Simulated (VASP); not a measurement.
Computed with PBEsol GGA, VASP's PBE PAW potentials (set 64) (plane waves; VASP).

A VASP calculation is set up with these files.

**KPOINTS**
```
Automatic mesh
0
Gamma
10 10 10
0 0 0
```

### INCAR
```
! general
SYSTEM   =  Ge
PREC     =  Accurate
ENCUT    =  530
LREAL    =  .FALSE.
LASPH    =  .TRUE.

! electronic loop
EDIFF    =  1E-7
NELM     =  100
ALGO     =  Normal
LMAXMIX  =  4

! smearing
ISMEAR   =  1
SIGMA    =  0.1

! functional
GGA      =  PS

! ions
IBRION   =  6
NSW      =  1
ISIF     =  3
POTIM    =  0.015
NFREE    =  2

! output
LWAVE    =  .FALSE.
LCHARG   =  .FALSE.
```

**POSCAR**
```
Ge
1
    0.0000000000     2.8319471054     2.8319471054
    2.8319471054     0.0000000000     2.8319471054
    2.8319471054     2.8319471054    -0.0000000000
Ge
2
Direct
  0.0000000000   0.0000000000   0.0000000000
  0.2500000000   0.2500000000   0.2500000000
```

POTCAR, in this order: Ge_d (PBE.64 set). Program: vasp_std.

Output of the run:

**OUTCAR**
```
 ion  position               nearest neighbor table
   1  0.000  0.000  0.000-   2 2.45   2 2.45   2 2.45   2 2.45
   2  0.250  0.250  0.250-   1 2.45   1 2.45   1 2.45   1 2.45
  LATTYP: Found a face centered cubic cell.
 ALAT       =     5.6638942108
 Subroutine PRICEL returns:
 Original cell was already a primitive cell.
 Subroutine GETGRP returns: Found 48 space group operations
The static configuration has the point symmetry T_d .
 The point group associated with its full space group is O_h .
The dynamic configuration has the point symmetry T_d .
 Subroutine INISYM returns: Found 48 space group operations
 Subroutine IBZKPT returns following result:
 Found     47 irreducible k-points:

 Following reciprocal coordinates:
            Coordinates               Weight
  0.000000  0.000000  0.000000      1.000000
  0.100000  0.000000  0.000000      8.000000
  0.200000  0.000000  0.000000      8.000000
  0.300000  0.000000  0.000000      8.000000
  0.400000  0.000000  0.000000      8.000000
  0.500000  0.000000  0.000000      4.000000
  0.100000  0.100000  0.000000      6.000000
  0.200000  0.100000  0.000000     24.000000
  0.300000  0.100000  0.000000     24.000000
  0.400000  0.100000  0.000000     24.000000
  0.500000  0.100000  0.000000     24.000000
 -0.400000  0.100000  0.000000     24.000000
 -0.300000  0.100000  0.000000     24.000000
 -0.200000  0.100000  0.000000     24.000000
 -0.100000  0.100000  0.000000     12.000000
  0.200000  0.200000  0.000000      6.000000
  0.300000  0.200000  0.000000     24.000000
  0.400000  0.200000  0.000000     24.000000
  0.500000  0.200000  0.000000     24.000000
 -0.400000  0.200000  0.000000     24.000000
 -0.300000  0.200000  0.000000     24.000000
 -0.200000  0.200000  0.000000     12.000000
  0.300000  0.300000  0.000000      6.000000
...
```

OSZICAR:
```
...
DAV:   7    -0.986576188136E+01   -0.74332E-06   -0.82121E-06  5048   0.526E-02    0.231E-03
DAV:   8    -0.986576176269E+01    0.11868E-06   -0.70495E-07  3884   0.154E-02    0.423E-04
DAV:   9    -0.986576175507E+01    0.76143E-08   -0.24424E-08  1950   0.320E-03
   7 F= -.98657618E+01 E0= -.98657781E+01  d E =0.489039E-04
       N       E                     dE             d eps       ncg     rms          rms(c)
DAV:   1    -0.999376377439E+01   -0.12800E+00   -0.20180E+00 13414   0.255E+01    0.218E+00
DAV:   2    -0.990765186346E+01    0.86112E-01   -0.18402E-01 13132   0.787E+00    0.123E+00
DAV:   3    -0.986894295548E+01    0.38709E-01   -0.80111E-02 13404   0.557E+00    0.207E-01
DAV:   4    -0.986844759058E+01    0.49536E-03   -0.14647E-02 11646   0.196E+00    0.995E-02
DAV:   5    -0.986840631384E+01    0.41277E-04   -0.50727E-04 13534   0.329E-01    0.428E-02
DAV:   6    -0.986839765137E+01    0.86625E-05   -0.63611E-05 13162   0.141E-01    0.110E-02
DAV:   7    -0.986839714156E+01    0.50981E-06   -0.57106E-06 11972   0.338E-02    0.204E-03
DAV:   8    -0.986839707026E+01    0.71303E-07   -0.25451E-07  8444   0.592E-03
   8 F= -.98683971E+01 E0= -.98683884E+01  d E =-.260674E-04
       N       E                     dE             d eps       ncg     rms          rms(c)
DAV:   1    -0.100033550024E+02   -0.13496E+00   -0.13284E+00 14140   0.134E+01    0.208E+00
DAV:   2    -0.991432020762E+01    0.89035E-01   -0.12354E-01 12644   0.632E+00    0.128E+00
DAV:   3    -0.986664201860E+01    0.47678E-01   -0.11029E-01 15274   0.594E+00    0.153E-01
DAV:   4    -0.986843751730E+01   -0.17955E-02   -0.26543E-02 10726   0.186E+00    0.103E-01
DAV:   5    -0.986838899067E+01    0.48527E-04   -0.91855E-04 10848   0.349E-01    0.287E-02
DAV:   6    -0.986839737069E+01   -0.83800E-05   -0.89010E-05 11984   0.767E-02    0.110E-02
DAV:   7    -0.986839658157E+01    0.78912E-06   -0.44083E-06 11986   0.209E-02    0.270E-03
DAV:   8    -0.986839637384E+01    0.20773E-06   -0.17612E-06  8708   0.193E-02    0.181E-03
DAV:   9    -0.986839636399E+01    0.98526E-08   -0.42391E-07  8384   0.118E-02
   9 F= -.98683964E+01 E0= -.98683877E+01  d E =-.260810E-04
       N       E                     dE             d eps       ncg     rms          rms(c)
DAV:   1    -0.992764386718E+01   -0.59247E-01   -0.11359E+00 13554   0.118E+01    0.141E+00
DAV:   2    -0.989143964343E+01    0.36204E-01   -0.76655E-02 12108   0.544E+00    0.875E-01
DAV:   3    -0.986823049645E+01    0.23209E-01   -0.53727E-02 15338   0.466E+00    0.968E-02
DAV:   4    -0.986875902500E+01   -0.52853E-03   -0.11371E-02 10818   0.119E+00    0.698E-02
DAV:   5    -0.986851705463E+01    0.24197E-03   -0.73477E-04 13510   0.328E-01    0.128E-02
DAV:   6    -0.986845616114E+01    0.60893E-04   -0.16789E-04 11264   0.111E-01    0.125E-02
DAV:   7    -0.986840289653E+01    0.53265E-04   -0.22852E-05 12118   0.508E-02    0.306E-03
DAV:   8    -0.986840651035E+01   -0.36138E-05   -0.29335E-06 10864   0.141E-02    0.198E-03
DAV:   9    -0.986839938504E+01    0.71253E-05   -0.27772E-07  8340   0.821E-03    0.770E-04
DAV:  10    -0.986839807822E+01    0.13068E-05   -0.60488E-08  5236   0.368E-03    0.265E-04
DAV:  11    -0.986839809706E+01   -0.18845E-07   -0.21771E-08  5094   0.139E-03
  10 F= -.98683981E+01 E0= -.98683894E+01  d E =-.260582E-04
       N       E                     dE             d eps       ncg     rms          rms(c)
DAV:   1    -0.100034306888E+02   -0.13503E+00   -0.13105E+00 14204   0.135E+01    0.208E+00
DAV:   2    -0.991437488348E+01    0.89056E-01   -0.12344E-01 12990   0.626E+00    0.128E+00
DAV:   3    -0.986665770105E+01    0.47717E-01   -0.10845E-01 15316   0.594E+00    0.152E-01
DAV:   4    -0.986842809091E+01   -0.17704E-02   -0.25993E-02 10732   0.184E+00    0.101E-01
DAV:   5    -0.986838939581E+01    0.38695E-04   -0.90144E-04 11052   0.356E-01    0.250E-02
DAV:   6    -0.986839807574E+01   -0.86799E-05   -0.79583E-05 11788   0.755E-02    0.102E-02
DAV:   7    -0.986839761343E+01    0.46231E-06   -0.30888E-06 13206   0.207E-02    0.267E-03
DAV:   8    -0.986839738193E+01    0.23150E-06   -0.14004E-06  8740   0.200E-02    0.163E-03
DAV:   9    -0.986839737346E+01    0.84692E-08   -0.31337E-07  8280   0.928E-03
  11 F= -.98683974E+01 E0= -.98683887E+01  d E =-.260681E-04
       N       E                     dE             d eps       ncg     rms          rms(c)
DAV:   1    -0.993606621234E+01   -0.67669E-01   -0.10491E+00 13900   0.121E+01    0.142E+00
DAV:   2    -0.989603254941E+01    0.40034E-01   -0.70152E-02 12224   0.509E+00    0.875E-01
DAV:   3    -0.986792995295E+01    0.28103E-01   -0.51451E-02 15322   0.461E+00    0.957E-02
DAV:   4    -0.986870920276E+01   -0.77925E-03   -0.11206E-02 10754   0.115E+00    0.682E-02
DAV:   5    -0.986841502718E+01    0.29418E-03   -0.72148E-04 13536   0.320E-01    0.118E-02
DAV:   6    -0.986840664086E+01    0.83863E-05   -0.14665E-04 11062   0.106E-01    0.111E-02
DAV:   7    -0.986839856926E+01    0.80716E-05   -0.17433E-05 10950   0.384E-02    0.305E-03
DAV:   8    -0.986839832772E+01    0.24154E-06   -0.25927E-06 10876   0.124E-02    0.202E-03
DAV:   9    -0.986839803696E+01    0.29075E-06   -0.23602E-07  8360   0.761E-03    0.630E-04
DAV:  10    -0.986839801894E+01    0.18025E-07   -0.43976E-08  5184   0.315E-03
  12 F= -.98683980E+01 E0= -.98683893E+01  d E =-.260640E-04
       N       E                     dE             d eps       ncg     rms          rms(c)
DAV:   1    -0.100034543394E+02   -0.13506E+00   -0.12550E+00 14342   0.135E+01    0.208E+00
DAV:   2    -0.991445683517E+01    0.88998E-01   -0.12287E-01 12844   0.633E+00    0.128E+00
DAV:   3    -0.986668370882E+01    0.47773E-01   -0.10810E-01 15270   0.597E+00    0.152E-01
DAV:   4    -0.986842850439E+01   -0.17448E-02   -0.25786E-02 10742   0.183E+00    0.101E-01
DAV:   5    -0.986838935969E+01    0.39145E-04   -0.88419E-04 11072   0.357E-01    0.246E-02
DAV:   6    -0.986839786751E+01   -0.85078E-05   -0.79230E-05 11328   0.757E-02    0.104E-02
DAV:   7    -0.986839745963E+01    0.40787E-06   -0.32221E-06 13314   0.186E-02    0.269E-03
DAV:   8    -0.986839721100E+01    0.24863E-06   -0.13541E-06  8822   0.207E-02    0.155E-03
DAV:   9    -0.986839720626E+01    0.47394E-08   -0.29931E-07  8280   0.949E-03
  13 F= -.98683972E+01 E0= -.98683885E+01  d E =-.260742E-04
       N       E                     dE             d eps       ncg     rms          rms(c)
DAV:   1    -0.990022432821E+01   -0.31827E-01   -0.14435E+00  8060   0.131E+01    0.965E-01
DAV:   2    -0.988397784281E+01    0.16246E-01   -0.48107E-02  7820   0.396E+00    0.596E-01
DAV:   3    -0.986953875713E+01    0.14439E-01   -0.24400E-02  9722   0.326E+00    0.317E-02
DAV:   4    -0.986997771610E+01   -0.43896E-03   -0.67957E-03  6580   0.786E-01    0.171E-02
DAV:   5    -0.986981103363E+01    0.16668E-03   -0.14714E-04  7314   0.113E-01    0.229E-03
DAV:   6    -0.986981114334E+01   -0.10971E-06   -0.16107E-05  6676   0.326E-02    0.118E-03
DAV:   7    -0.986980948286E+01    0.16605E-05   -0.48312E-07  6480   0.917E-03    0.381E-04
DAV:   8    -0.986980944201E+01    0.40855E-07   -0.51406E-08  3366   0.402E-03
  14 F= -.98698094E+01 E0= -.98698331E+01  d E =0.709700E-04
       N       E                     dE             d eps       ncg     rms          rms(c)
DAV:   1    -0.986684178413E+01    0.29677E-02   -0.24947E+00  6686   0.139E+01    0.111E-01
DAV:   2    -0.986981388373E+01   -0.29721E-02   -0.31230E-02  6908   0.194E+00    0.641E-02
DAV:   3    -0.986981171854E+01    0.21652E-05   -0.79142E-04  8296   0.335E-01    0.169E-02
DAV:   4    -0.986980961374E+01    0.21048E-05   -0.40722E-05  7552   0.781E-02    0.427E-03
DAV:   5    -0.986980930491E+01    0.30884E-06   -0.34825E-06  7808   0.275E-02    0.117E-03
DAV:   6    -0.986980930186E+01    0.30486E-08   -0.23706E-07  5110   0.573E-03
  15 F= -.98698093E+01 E0= -.98698329E+01  d E =0.709381E-04
```

OUTCAR:
```
------------------------ aborting loop because EDIFF is reached ----------------------------------------
  FORCE on cell =-STRESS in cart. coord.  units (eV):
  Direction    XX          YY          ZZ          XY          YZ          ZX
  --------------------------------------------------------------------------------------
  Total        0.1085330      0.1088138      0.1088138      0.0000000     -0.1287494      0.0000000
  in kB        3.8281314      3.8380375      3.8380375      0.0000000     -4.5411969      0.0000000
  external PRESSURE =       3.8347355 kB  Pullay stress =       0.0000000 kB
  volume of cell :       45.42
      direct lattice vectors                 reciprocal lattice vectors
     0.000000000  2.831947105  2.831947105    -0.176556970  0.176556970  0.176556970
     2.831947105  0.000000000  2.831947105     0.176556970 -0.176556970  0.176556970
     2.831947105  2.831947105  0.000000000     0.176556970  0.176556970 -0.176556970
 POSITION                                       TOTAL-FORCE (eV/Angst)
 -----------------------------------------------------------------------------------
     -0.01500      0.00000      0.00000         0.162575      0.000000      0.000000
      1.41597      1.41597      1.41597        -0.162575      0.000000      0.000000
 -----------------------------------------------------------------------------------
    total drift:                                0.003740      0.000002      0.000002
  FREE ENERGIE OF THE ION-ELECTRON SYSTEM (eV)
  ---------------------------------------------------
  free  energy   TOTEN  =        -9.8698093019 eV

  energy  without entropy=       -9.8698802399  energy(sigma->0) =       -9.86983295

   1 f  =    8.540770 THz    53.663241 2PiTHz  284.889423 cm-1    35.321771 meV
             X         Y         Z           dx          dy          dz
      0.000000  0.000000  0.000000     0.000000   -0.707107    0.000000
      1.415974  1.415974  1.415974     0.000000    0.707107    0.000000

   2 f  =    8.540770 THz    53.663241 2PiTHz  284.889423 cm-1    35.321771 meV
             X         Y         Z           dx          dy          dz
      0.000000  0.000000  0.000000    -0.707107    0.000000    0.000000
      1.415974  1.415974  1.415974     0.707107    0.000000    0.000000

   3 f  =    8.540770 THz    53.663241 2PiTHz  284.889423 cm-1    35.321771 meV
             X         Y         Z           dx          dy          dz
      0.000000  0.000000  0.000000     0.000000    0.000000   -0.707107
      1.415974  1.415974  1.415974     0.000000    0.000000    0.707107

   4 f  =    0.000000 THz     0.000000 2PiTHz    0.000000 cm-1     0.000000 meV
             X         Y         Z           dx          dy          dz
      0.000000  0.000000  0.000000     0.707107    0.000000    0.000000
      1.415974  1.415974  1.415974     0.707107    0.000000    0.000000

   5 f  =    0.000000 THz     0.000000 2PiTHz    0.000000 cm-1     0.000000 meV
             X         Y         Z           dx          dy          dz
      0.000000  0.000000  0.000000     0.000000    0.707107    0.000000
      1.415974  1.415974  1.415974     0.000000    0.707107    0.000000

   6 f  =    0.000000 THz     0.000000 2PiTHz    0.000000 cm-1     0.000000 meV
             X         Y         Z           dx          dy          dz
      0.000000  0.000000  0.000000     0.000000    0.000000    0.707107
      1.415974  1.415974  1.415974     0.000000    0.000000    0.707107

 ELASTIC MODULI CONTR FROM IONIC RELAXATION (kBar)
 Direction    XX          YY          ZZ          XY          YZ          ZX
 --------------------------------------------------------------------------------
 XX           0.0000      0.0000      0.0000      0.0000      0.0000      0.0000
 YY           0.0000      0.0000      0.0000      0.0000      0.0000      0.0000
 ZZ           0.0000      0.0000      0.0000      0.0000      0.0000      0.0000
 XY           0.0000      0.0000      0.0000   -238.3807      0.0000      0.0000
 YZ           0.0000      0.0000      0.0000      0.0000   -238.3807      0.0000
 ZX           0.0000      0.0000      0.0000      0.0000      0.0000   -238.3807
 --------------------------------------------------------------------------------

 TOTAL ELASTIC MODULI (kBar)
 Direction    XX          YY          ZZ          XY          YZ          ZX
 --------------------------------------------------------------------------------
 XX        1168.0956    452.8442    452.8442     -0.0000     -0.0000      0.0000
 YY         452.8442   1168.0956    452.8442     -0.0000      0.0000      0.0000
 ZZ         452.8442    452.8442   1168.0956     -0.0000      0.0000     -0.0000
 XY          -0.0000     -0.0000     -0.0000    586.1531      0.0000      0.0000
 YZ          -0.0000      0.0000      0.0000      0.0000    586.1531      0.0000
 ZX           0.0000      0.0000     -0.0000      0.0000      0.0000    586.1531
 --------------------------------------------------------------------------------
```
(Selected blocks of OUTCAR.)

The compound is Ge in the diamond structure. It was relaxed first, but at these settings the undistorted cell is still under a pressure of about 0.34 GPa, so the elastic constants aren't quite those at zero pressure.
